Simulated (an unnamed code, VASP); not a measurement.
# Cross-check of Te2W between VASP and the unnamed code, part 2 of 2

Wanted: the spread between two codes on one cell, functional and k mesh. The cell is taken from a series of runs on this material, whose earlier steps may have relaxed, scaled, displaced or heated it; both programs get it as it stands.

VASP 6.6.1 and the unnamed code.

So far: The structure; VASP: zone-centre phonons, LDA.

### Step 3. The unnamed code: zone-centre phonons, LDA

Level of this step: the unnamed code beside VASP: Kohn-Sham DFT, plane waves, LDA (unnamed code).

The unnamed code runs on its PAW soft_1 files.

The same cell, functional (in two slightly different forms), mesh and smearing now go to the unnamed code, which takes its cutoff from its data sets.

The input, input.yaml:

```yaml
crystal:
  lattice:
    - [3.4826735735, 0.0, 0.0]
    - [-1.7413367867, 2.9569448899, 0.0]
    - [0.0, 0.0, 30.424]
  atoms:
    - { symbol: W, position: [0.0, 0.0, 0.328687878] }
    - { symbol: Te, position: [0.335564284, 0.671128568, 0.3891722523] }
    - { symbol: Te, position: [0.664435716, 0.328871432, 0.2682035037] }
  periodic: [true, true, false]
kpoints:
  mp_grid: { grid: [15, 15, 1] }
hamiltonian:
  xc: lda
  pseudopotentials: { kind: paw, paw: { folder: soft_1 }, xc_functional: pbe }
scf:
  occupations: { method: methfessel_paxton, width: 0.2 }
output:
  eigenvalues: true
phonons:
  method: dfpt
```

Run with:

```console
$ dft run input.yaml --threads 4 --pin off --max-ram 16384MiB --backend cpu --events-out ev --progress --plain --runs-dir out
```

Numbers of over 12 decimals in the logs are rounded to 6 here.

The program printed:

```text
Warning: crystal.symmetry: narrowed to the stabiliser of the run's FFT grids — unitary ops 4 → 2. A phonons.method: dfpt run fills in the rows of the dynamical matrix that it does not solve by its symmetry operations, which is exact only for operations that map its FFT grids onto themselves: filled in by any other, the frequencies could depend on the order in which like atoms are typed, or, by more than the grids' own error, on where the crystal sits among the grids' points. Excluded: 2 operations. The run can therefore solve more perturbations, solve them on more k-points, or both, and cost more. [rest of the remark cut]
Engine: dft, aarch64-unknown-linux-gnu
Pseudopotentials: kind: paw
Pseudopotential: W, paw, valence charge 14, recommended cutoff 420 eV (normal), soft_1/W.paw
Pseudopotential: Te, paw, valence charge 16, recommended cutoff 420 eV (normal), soft_1/Te.paw
Functional definition: SPW92
  exchange = slater_x
  correlation = pw_c
Crystal: 3 atoms, lattice volume = 313.309 Å³
Basis set: ecut = 420 eV, 6097 PW (Γ), exchange–correlation on 48×48×432 points (8 copies of the dense FFT grid, shifted against one another)
Bands: 28, of which v1, the nominal top of the filled ones, is band 23 counted from 1 (22 counted from 0)
Symmetry: 4 space group operations
k-points: 64 of 225 (irreducible under 2 space group operations, time reversal used)
Non-local potential: W, projectors of the file, l = 0: 3, l = 1: 2, l = 2: 2, l = 3: 1
Non-local potential: Te, projectors of the file, l = 0: 2, l = 1: 2, l = 2: 2, l = 3: 1
PAW form: soft (Blöchl's): semilocal exchange-correlation on the pseudo side does not see the compensation charge
PAW frozen core: W, regenerated for the run's functional, and the local potential with it (the file was generated under x = pbe(κ = 0.804, μ = 0.219515), c = pbe(β = 0.066725))
PAW frozen core: Te, regenerated for the run's functional, and the local potential with it (the file was generated under x = pbe(κ = 0.804, μ = 0.219515), c = pbe(β = 0.066725))
PAW one-centre angular grid: W, 590 points (default); XC on 64 Gauss nodes
PAW one-centre angular grid: Te, 590 points (default); XC on 64 Gauss nodes
Initial density: superposition of atomic densities (neutral atoms: chi_scale 0, normalization atom)
Initial wavefunctions: pseudopotential atomic-orbital guess
Functional: x = slater, c = lda
SCF iter   1: F=—  HF=-23785.359638 eV  |F-HF|=—  |Δ(HF+E_count)|=         —  Δρ=1.47e-2  dr2=3.35e0  ethr=3.10e-3  ⟨swp⟩=15.9  Hψ=14112  notcnv=0
preconditioner: auto → LDOS  [metal: Δε(μ)=0.116 eV  Ē_g=7.773 eV  σ=0.200 eV  W_gap=0.42  n_scr=18 (ndim 8)  ℏωp=8.9 eV  f_vac=0.737  D(μ)=0.72/eV (n_scr^D=6)  β→1.0]
SCF iter   2: F=—  HF=-23785.866995 eV  |F-HF|=—  |Δ(HF+E_count)|=   5.07e-1  S|Δr|=    0.00e0  Δρ=2.03e-2  dr2=8.52e0  ethr=3.10e-3  ⟨swp⟩=5.6  Hψ=5329  notcnv=0  defer=3  recentre
SCF iter   3: F=—  HF=-23784.844418 eV  |F-HF|=—  |Δ(HF+E_count)|=    1.02e0  S|Δr|=    0.00e0  Δρ=4.72e-3  dr2=3.33e-1  ethr=3.10e-3  ⟨swp⟩=5.1  Hψ=5515  notcnv=0  defer=3
SCF iter   4: F=—  HF=-23784.796444 eV  |F-HF|=—  |Δ(HF+E_count)|=   4.80e-2  S|Δr|=    0.00e0  Δρ=6.52e-4  dr2=1.33e-3  ethr=7.24e-4  ⟨swp⟩=2.7  Hψ=3207  notcnv=0  defer=6
SCF iter   5: F=—  HF=-23784.795766 eV  |F-HF|=—  |Δ(HF+E_count)|=   6.78e-4  S|Δr|=    0.00e0  Δρ=1.65e-4  dr2=5.12e-5  ethr=2.90e-6  ⟨swp⟩=4.5  Hψ=4760  notcnv=0  defer=6
SCF iter   6: F=—  HF=-23784.795757 eV  |F-HF|=—  |Δ(HF+E_count)|=   8.80e-6  S|Δr|=    0.00e0  Δρ=4.30e-5  dr2=3.14e-6  ethr=1.11e-7  ⟨swp⟩=3.7  Hψ=4247  notcnv=0  defer=6
SCF iter   7: F=—  HF=-23784.795840 eV  |F-HF|=—  |Δ(HF+E_count)|=   8.25e-5  S|Δr|=    0.00e0  Δρ=1.41e-5  dr2=9.62e-7  ethr=6.82e-9  ⟨swp⟩=3.7  Hψ=4129  notcnv=0  defer=6
SCF iter   8: F=—  HF=-23784.795840 eV  |F-HF|=—  |Δ(HF+E_count)|=   4.56e-8  S|Δr|=    0.00e0  Δρ=1.88e-6  dr2=1.05e-8  ethr=2.09e-9  ⟨swp⟩=4.1  Hψ=4361  notcnv=0  defer=6
SCF iter   9: F=—  HF=-23784.795840 eV  |F-HF|=—  |Δ(HF+E_count)|=   3.88e-8  S|Δr|=    0.00e0  Δρ=6.02e-7  dr2=1.01e-9  ethr=2.29e-11  ⟨swp⟩=3.8  Hψ=4397  notcnv=0  defer=6
SCF iter  10: F=—  HF=-23784.795840 eV  |F-HF|=—  |Δ(HF+E_count)|=   6.14e-9  S|Δr|=    0.00e0  Δρ=1.17e-7  dr2=1.43e-10  ethr=2.20e-12  ⟨swp⟩=3.9  Hψ=4116  notcnv=0  defer=6
SCF iter  11: F=-23784.795840 eV  HF=-23784.795840 eV  |F-HF|=1.82e-11  |Δ(HF+E_count)|=  5.20e-10  S|Δr|=    0.00e0  Δρ=2.26e-8  dr2=1.28e-12  ethr=1.00e-12  ⟨swp⟩=16.8  Hψ=16862  notcnv=0
SCF 1 converged in 11 iterations: F = -23784.795840 eV  dr2 = 1.28e-12
  greatest PAW one-centre occupation: 0.999 electrons in one spin orbital (limit 2), on the W atom at site 0 (counted from 0), in its partial waves of l = 0
DFPT response loops at Γ: preconditioner auto → none (partly filled bands, converged f_vac=0.741); β = 0.50; Broyden in place of MSR1
SCF converged after 11 iterations
Stability not checked: this state was not tested for a lower state beside it, because cold or Methfessel-Paxton smearing, or corrected tetrahedra, fill the levels in a way that the test cannot read (fill_not_monotonic; see scf.lower_state_search)
Free energy (F): -23784.795840 eV
Harris-Foulkes:  -23784.795840 eV  (|F-HF|=1.82e-11)
Internal energy: -23784.799014 eV  (E = F + TS)
E sigma→0 (E₀):  -23784.796633 eV
Entropy (-TS):   0.003174 eV (1.058 meV/atom)
Fermi energy:    -4.234588 eV
--- Per-component energies (eV) ---
  E_band       = -1417.394069
  E_kinetic    = 772.808279
  E_local      = -110387.563029  (includes V_loc(G=0)·N_el)
  E_nonlocal   = 125.180134
  E_hartree    = 54738.369368
  E_xc         = -510.395416
  E_vxc        = -437.463618  (∫ρ·V_xc dr)
  E_paw        = -17363.977409  (= ΣΔE_a)
  E_vpaw       = -967.094859  (= ΣTr[D̂ρ^β])
  E_aug_tail   = 0.000291  (compensation charges beyond the density's cutoff)
  E_ewald      = 48839.138234
  E_core_change = 1.640534  (= ΣΔE_core)
  E_smearing   = 0.003174  (= −TS)
  E_closure    = -0.000000  (closes the sum)
  Σ components = -23784.795840   (vs F -23784.795840, Δ=0.00e0)
--- Band table (eV; the first three rows and the last of 64) ---
  k-point 0: bands = [... 19 lower, -6.8774, -5.7437, -5.0553, -4.8826, -2.9853, -2.7892, -0.8998 (-0.9007°), -0.5517, ... 1 higher]
  k-point 1: bands = [... 19 lower, -6.7064, -5.7527, -5.1799, -5.0349, -3.1042, -2.9253, -0.8291 (-0.8294°), -0.7426, ... 1 higher]
  k-point 2: bands = [... 19 lower, -6.5935, -5.9649, -5.4401, -5.3885, -3.5636, -2.8553, -1.6232 (-1.6232°), -0.7503, ... 1 higher]
  k-point 63: bands = [... 19 lower, -8.0956, -7.9128, -6.9850, -4.5169, -4.0710, -2.8774, -2.7368, -0.8375, ... 1 higher]
  ° read free of the cell's end (the report's vacuum.weakly_bound_levels)
--- Phonons (Γ-DFPT): 9 representative perturbations + reference, on 64 of 225 k-points (Σ response iterations 35) ---
  ASR residual: 6.324e-5 → 0.000e0 eV/Å²; symmetrization residual: 2.103e-5 eV/Å²
  The last average, over the group as it would stand without the narrowing to the FFT grids, took up to 2.702e-6 eV/Å² of the zone centre's force constants
  ASR residual per site (eV/Å²): 6.32e-5 1.61e-5 2.12e-5
  Γ frequencies (cm⁻¹): 0.00 0.00 0.00 118.41 119.25 150.58 154.65 168.92 218.25
  non-analytic LO–TO correction: not included (Born effective charges unavailable; polar crystals: no LO–TO splitting at Γ)
```

Run time: 2.1 min. Hardware: 4 threads of Arm Neoverse V2, shared host; peak memory 1.8 GiB.

### Step 4. Differences

Known differences besides the potentials themselves: the unnamed code cuts the interaction across the vacuum, VASP repeats the sheet without a dipole correction; the data sets hold 46 valence electrons in the unnamed code (on its PAW soft_1 files) and 18 in VASP; the cutoff is 420 eV in the unnamed code and 600 eV in VASP; VASP's log shows a relativistic correction to its local exchange, the unnamed code's none. Total energies have different zeros and are not compared.

Compared:

| quantity | unnamed code | VASP | difference |
| --- | --- | --- | --- |
| optical mode 1 (cm⁻¹) | 118.4 | 118.2 | +0.14 % |
| optical mode 2 (cm⁻¹) | 119.2 | 119.1 | +0.12 % |
| optical mode 3 (cm⁻¹) | 150.6 | 149.7 | +0.60 % |
| optical mode 4 (cm⁻¹) | 154.7 | 153.8 | +0.57 % |
| optical mode 5 (cm⁻¹) | 168.9 | 170.2 | -0.73 % |
| optical mode 6 (cm⁻¹) | 218.2 | 217.7 | +0.26 % |

Modes are paired by rising frequency, not by their patterns, so a pair may set unlike modes beside each other; they are those without the splitting of longitudinal modes. Where the cell holds vacuum, a pressure given here is an average over it and none of the material.

### Step 5. What came out

```json
{
 "r.m.s. difference of the optical zone-centre modes, each program's sorted by frequency (zone-centre phonons, LDA)": "0.76 cm⁻¹",
 "difference in optical mode 5 (zone-centre phonons, LDA)": "-0.7 %"
}
```

In words: The r.m.s. difference of the optical zone-centre modes, each program's sorted by frequency is 0.76 cm⁻¹ (zone-centre phonons, LDA). The data sets hold unlike numbers of valence electrons (46 in the unnamed code and 18 in VASP), so part of the differences may come from the potentials. Among the rows given in per cent, the largest difference of the zone-centre phonons, LDA pair is in optical mode 5, -0.7 %. Such differences can come from data sets, numerical settings and the points named under the comparisons, not from the functional's error against experiment.

[Lines on the potential files, build, host, timing and source positions are cut from VASP's logs without a mark.]

[Logs are printed without paths, hosts, clocks, repeated set-up lines and the standing remarks that a program may print on its own settings, such as how far it seeks lower states.]

[Hosts, paths, dates, database ids (printed as entryN), source tags and the programs' standing remarks are cut or masked in the printed files.]

[VASP runs that did not converge can be left out without a line of their own.]
